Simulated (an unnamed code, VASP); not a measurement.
# Si3H (Si(100), buckled dimers): VASP beside the unnamed code, part 2 of 2

Wanted: the spread between two codes on one cell, functional and k mesh.

VASP 6.6.1 and the unnamed code.

So far. Step 4 (Side by side): The forces differ by 5.9 meV/Å r.m.s., which is 3.5 % of the r.m.s. force of 0.17 eV/Å (both taken over all components).

## (5) VASP: single point, LDA

Level of this step: LDA; plane waves and PAW (Si, H) (VASP).

With cell and atoms fixed, the geometry can't cause a difference; cores, projectors, grids and the points listed under the comparison can.

Input file INCAR:

```
SYSTEM = Si3H
PREC = Normal
ENCUT = 400
EDIFF = 1E-05
NELM = 120
ISMEAR = 0
SIGMA = 0.05
LREAL = Auto
ALGO = Fast
GGA = CA
NBANDS = 80
LORBIT = 11
LWAVE = .FALSE.
LCHARG = .FALSE.
KPAR = 4
NCORE = 2
IDIPOL = 3
LDIPOL = .TRUE.
DIPOL = 0.5 0.5 0.422
```

Input file POSCAR:

```
Si3H
1.0
    7.7074639149      0.0000000000      0.0000000000
    0.0000000000      7.7074639149      0.0000000000
    0.0000000000      0.0000000000     25.5491610000
Si H
24 8
Direct
    0.0000000000      0.0000000000      0.3328003600
    0.5000000000      0.0000000000      0.3328003600
    0.0000000000      0.5000000000      0.3328003600
    0.5000000000      0.5000000000      0.3328003600
    0.2500000000      0.0000000000      0.3861289200
    0.7500000000      0.0000000000      0.3861289200
    0.2500000000      0.5000000000      0.3861289200
    0.7500000000      0.5000000000      0.3861289200
    0.2500000000      0.2488036913      0.4362797704
    0.7500000000      0.2511963087      0.4362797704
    0.2500000000      0.7487520442      0.4419481890
    0.7500000000      0.7512479558      0.4419481890
    0.0000000000      0.2500000000      0.4874672514
    0.5000000000      0.2500000000      0.4874672514
    0.0000000000      0.7500000000      0.4970388259
    0.5000000000      0.7500000000      0.4970388259
    0.0147631589      0.0119502584      0.5466138820
    0.4852368411      0.0119502584      0.5466138820
    0.9852368411      0.4880497416      0.5466138820
    0.5147631589      0.4880497416      0.5466138820
    0.2500000000      0.0808230781      0.6039198856
    0.7500000000      0.1269800004      0.5757126555
    0.2500000000      0.3730199996      0.5757126555
    0.7500000000      0.4191769219      0.6039198856
    0.0000000000      0.1430561400      0.2935517100
    0.0000000000      0.8569438600      0.2935517100
    0.5000000000      0.1430561400      0.2935517100
    0.5000000000      0.8569438600      0.2935517100
    0.0000000000      0.6430561400      0.2935517100
    0.0000000000      0.3569438600      0.2935517100
    0.5000000000      0.6430561400      0.2935517100
    0.5000000000      0.3569438600      0.2935517100
```

Input file KPOINTS:

```
Automatic mesh
0
Gamma
3 3 1
0 0 0
```

PAW data sets: Si and H (PBE family, release 64).

On the command line:

```bash
> mpirun -np 8 vasp_std
```

Numbers of over 12 decimals in the logs are rounded to 6 here.

The program printed:

```text
[banner, memory and clock lines left out]
running    8 mpi-ranks, on    1 nodes
[...]
|                                                                             |
|               ----> ADVICE to this user running VASP <----                  |
|                                                                             |
|     You enforced a specific xc type in the INCAR file but a different       |
|     [... a line on the potential file left out ...]
|     I HOPE YOU KNOW WHAT YOU ARE DOING!                                     |
|                                                                             |

 LDA part: xc-table for (Slater(with rela. corr.)+CA(PZ))
 , standard interpolation
 POSCAR, INCAR and KPOINTS ok, starting setup
[...]
entering main loop
       N       E                     dE             d eps       ncg     rms          rms(c)
DAV:   1     0.445575938738E+03    0.44558E+03   -0.28567E+04   640   0.763E+02
DAV:   2    -0.111603019917E+03   -0.55718E+03   -0.53639E+03   920   0.163E+02
DAV:   3    -0.164912605413E+03   -0.53310E+02   -0.52617E+02   752   0.507E+01
DAV:   4    -0.166704992181E+03   -0.17924E+01   -0.17864E+01   944   0.112E+01
[...]
RMM:  22    -0.160483795533E+03   -0.10428E-04   -0.53730E-07   312   0.228E-03    0.386E-04
RMM:  23    -0.160483806425E+03   -0.10892E-04   -0.88606E-07   362   0.227E-03    0.368E-04
RMM:  24    -0.160483807995E+03   -0.15700E-05   -0.11304E-07   217   0.190E-03
   1 F= -.16048381E+03 E0= -.16048350E+03  d E =-.612265E-03
```

Hardware: 8 MPI ranks of AMD EPYC 7R43 (Zen 3), shared host.

From OUTCAR (step 5):

```text
  Total       -7.6127519      2.6957717     -7.7302235      0.0000000      0.0000000      0.0000000
  in kB       -8.0362347      2.8457323     -8.1602411      0.0000000      0.0000000      0.0000000
  external PRESSURE =      -4.4502478 kB  Pullay stress =       0.0000000 kB

 POSITION                                       TOTAL-FORCE (eV/Angst)
 -----------------------------------------------------------------------------------
      0.00000      0.00000      8.50277         0.001477     -0.159553     -0.007287
      3.85373      0.00000      8.50277        -0.001477     -0.159553     -0.007287
      0.00000      3.85373      8.50277        -0.001477      0.159553     -0.007287
      3.85373      3.85373      8.50277         0.001477      0.159553     -0.007287
      1.92687      0.00000      9.86527        -0.000000     -0.461640     -0.337338
      5.78060      0.00000      9.86527        -0.000000     -0.295209     -0.318812
      1.92687      3.85373      9.86527        -0.000000      0.295209     -0.318812
      5.78060      3.85373      9.86527        -0.000000      0.461640     -0.337338
      1.92687      1.91765     11.14658        -0.000000      0.006023     -0.018640
      5.78060      1.93609     11.14658        -0.000000     -0.006023     -0.018640
      1.92687      5.77098     11.29141        -0.000000      0.003204     -0.028289
      5.78060      5.79022     11.29141        -0.000000     -0.003204     -0.028289
      0.00000      1.92687     12.45438        -0.000000     -0.000000      0.138861
      3.85373      1.92687     12.45438        -0.000000     -0.000000      0.138861
[...]
-----------------------------------------------------------------------------------
    total drift:                                0.000000     -0.000000      0.191870

  FREE ENERGIE OF THE ION-ELECTRON SYSTEM (eV)
  ---------------------------------------------------
  free  energy   TOTEN  =      -160.4838079949 eV

  energy  without entropy=     -160.4831957294  energy(sigma->0) =     -160.48350186

[... 2 parts as in an earlier step ...]

[... 1 further part left out ...]
[key lines of the parts left out:]
E-fermi :  -1.6626
```

The PAW data sets were made with PBE, though LDA sets exist; this is a small mismatch.

## (6) the unnamed code: single point, LDA

The same cell, functional (in two slightly different forms), mesh and smearing now go to the unnamed code, which takes its cutoff from its data sets.

Input file input.yaml:

```yaml
crystal:
  lattice:
    - [7.7074639149, 0.0, 0.0]
    - [0.0, 7.7074639149, 0.0]
    - [0.0, 0.0, 25.549161]
  atoms:
    - { symbol: Si, position: [0.0, 0.0, 0.33280036] }
    - { symbol: Si, position: [0.5, 0.0, 0.33280036] }
    - { symbol: Si, position: [0.0, 0.5, 0.33280036] }
    - { symbol: Si, position: [0.5, 0.5, 0.33280036] }
    - { symbol: Si, position: [0.25, 0.0, 0.38612892] }
    - { symbol: Si, position: [0.75, 0.0, 0.38612892] }
    - { symbol: Si, position: [0.25, 0.5, 0.38612892] }
    - { symbol: Si, position: [0.75, 0.5, 0.38612892] }
    - { symbol: Si, position: [0.25, 0.2488036913, 0.4362797704] }
    - { symbol: Si, position: [0.75, 0.2511963087, 0.4362797704] }
    - { symbol: Si, position: [0.25, 0.7487520442, 0.441948189] }
    - { symbol: Si, position: [0.75, 0.7512479558, 0.441948189] }
    - { symbol: Si, position: [0.0, 0.25, 0.4874672514] }
    - { symbol: Si, position: [0.5, 0.25, 0.4874672514] }
    - { symbol: Si, position: [0.0, 0.75, 0.4970388259] }
    - { symbol: Si, position: [0.5, 0.75, 0.4970388259] }
    - { symbol: Si, position: [0.0147631589, 0.0119502584, 0.546613882] }
    - { symbol: Si, position: [0.4852368411, 0.0119502584, 0.546613882] }
    - { symbol: Si, position: [0.9852368411, 0.4880497416, 0.546613882] }
    - { symbol: Si, position: [0.5147631589, 0.4880497416, 0.546613882] }
    - { symbol: Si, position: [0.25, 0.0808230781, 0.6039198856] }
    - { symbol: Si, position: [0.75, 0.1269800004, 0.5757126555] }
    - { symbol: Si, position: [0.25, 0.3730199996, 0.5757126555] }
    - { symbol: Si, position: [0.75, 0.4191769219, 0.6039198856] }
    - { symbol: H, position: [0.0, 0.14305614, 0.29355171] }
    - { symbol: H, position: [0.0, 0.85694386, 0.29355171] }
    - { symbol: H, position: [0.5, 0.14305614, 0.29355171] }
    - { symbol: H, position: [0.5, 0.85694386, 0.29355171] }
    - { symbol: H, position: [0.0, 0.64305614, 0.29355171] }
    - { symbol: H, position: [0.0, 0.35694386, 0.29355171] }
    - { symbol: H, position: [0.5, 0.64305614, 0.29355171] }
    - { symbol: H, position: [0.5, 0.35694386, 0.29355171] }
hamiltonian:
  xc: lda
  pseudopotentials: { kind: paw }
kpoints:
  mp_grid: { grid: [3, 3, 1] }
scf:
  occupations: { method: gaussian, width: 0.05 }
  n_extra_bands: 12
efield:
  axis: 3
  dipole_correction: true
  ramp_width: 0.04
output:
  forces: true
  eigenvalues: true
```

On the command line:

```bash
> dft run input.yaml --threads 8 --pin off --max-ram 18432MiB --backend cpu --events-out ev --progress --plain --runs-dir out
```

The program printed:

```text
[...]
Crystal: 32 atoms, lattice volume = 1517.748 Å³
Basis set: ecut = 420 eV, 29649 PW (Γ)
Bands: 64, of which v1, the nominal top of the filled ones, is band 52 counted from 1 (51 counted from 0)
Symmetry: 4 space group operations
[...]
k-points: 4 of 9
[...]
k-point 1: bands = [... 48 lower, -2.1407, -1.9581, -1.8363, -1.7752, -1.3386, -0.5823, -0.0461, 0.1216, ... 8 higher]
  k-point 2: bands = [... 48 lower, -2.2280, -2.1478, -2.0576, -1.7140, -0.8136, -0.6591, -0.0630, 0.1264, ... 8 higher]
  k-point 3: bands = [... 48 lower, -2.5971, -2.5558, -1.9233, -1.6233, -0.6459, -0.4556, 0.2507, 0.4497, ... 8 higher]
[key lines of the parts left out:]
SCF converged after 9 iterations
Free energy (F): -14724.536495 eV
Fermi energy:    -1.529607 eV
Dipole field:    D = -0.004024 V/Å  (p = -0.033751 e·Å, saw-weighted, corrected)
Work function:   Φ+ = 5.1749 eV   Φ− = 5.0721 eV
```

Run time: 12 s. Hardware: 8 threads of Arm Neoverse N1, shared host; peak memory 2.1 GiB; 90 s of CPU time.

## (7) Comparison

What differs besides the data sets and the points named for the pairs above, as far as they apply: the two LDA forms differ slightly; the unnamed code makes its cores anew for this functional, VASP keeps those of its PBE data sets. Total energies have different zeros and are not compared.

The two programs side by side:

```
              quantity  unnamed  VASP  difference
gap on the k mesh (eV)   0.169  0.173      -0.004
```

Forces on 10 of the 32 atoms, picked by the larger force of the two programs (eV/Å; atoms numbered as in POSCAR):

```
atom        unnamed x, y, z           VASP x, y, z
 Si5  0.000, -0.450, -0.351  0.000, -0.462, -0.337
 Si6  0.000, -0.286, -0.333  0.000, -0.295, -0.319
 Si7   0.000, 0.286, -0.333   0.000, 0.295, -0.319
 Si8   0.000, 0.450, -0.351   0.000, 0.462, -0.337
 H25    0.005, 0.223, 0.288    0.005, 0.258, 0.252
 H27   -0.005, 0.223, 0.288   -0.005, 0.258, 0.252
 H28   0.011, -0.203, 0.256   0.011, -0.238, 0.220
 H29    0.011, 0.203, 0.256    0.011, 0.238, 0.220
 H30  -0.005, -0.223, 0.288  -0.005, -0.258, 0.252
 H32   0.005, -0.223, 0.288   0.005, -0.258, 0.252
```

The forces differ by 19 meV/Å r.m.s., which is 12.1 % of the r.m.s. force of 0.16 eV/Å (both taken over all components).

## (8) Looking for the cause

The difference is large enough to ask for its cause, so further runs change the set-up of one program at a time, as the table lists.

```
                                                           run  r.m.s. force difference (meV/Å)
                                                      as above                               19
cores kept as stored, as VASP does, whose cores stay as stored                               13
                     unnamed's larger PAW set (cutoff 1000 eV)                               22
                   norm-conserving potentials (cutoff 1007 eV)                               32
```

Wall times of the further runs, in the table's order: the unnamed code 12 s, the unnamed code 57 s and the unnamed code 49 s, on 8 threads of Arm Neoverse N1, shared host.

## (9) Outcome

| Item | Value |
| --- | --- |
| r.m.s. force difference (single point, PBE) | 5.9 meV/Å |
| r.m.s. force difference (single point, LDA) | 19 meV/Å |

The r.m.s. force difference is 19 meV/Å (single point, LDA), beyond the 12 meV/Å picked in this series as the mark of a large difference. For single point, LDA: cores kept as stored, as VASP does, whose cores stay as stored cuts the r.m.s. force difference from 19 to 13 meV/Å; whether that points to the cause isn't shown, since only the unnamed code's side was varied. Differences of this kind measure data sets and numerical settings, not the functional's error against experiment.

[Lines on the potential files, build, host, timing and source positions are cut from VASP's logs without a mark.]

[Logs are printed without paths, hosts, clocks, repeated set-up lines and the standing remarks that a program may print on its own settings, such as how far it seeks lower states.]

[Hosts, paths, dates, database ids (printed as entryN), source tags and the programs' standing remarks are cut or masked in the printed files.]
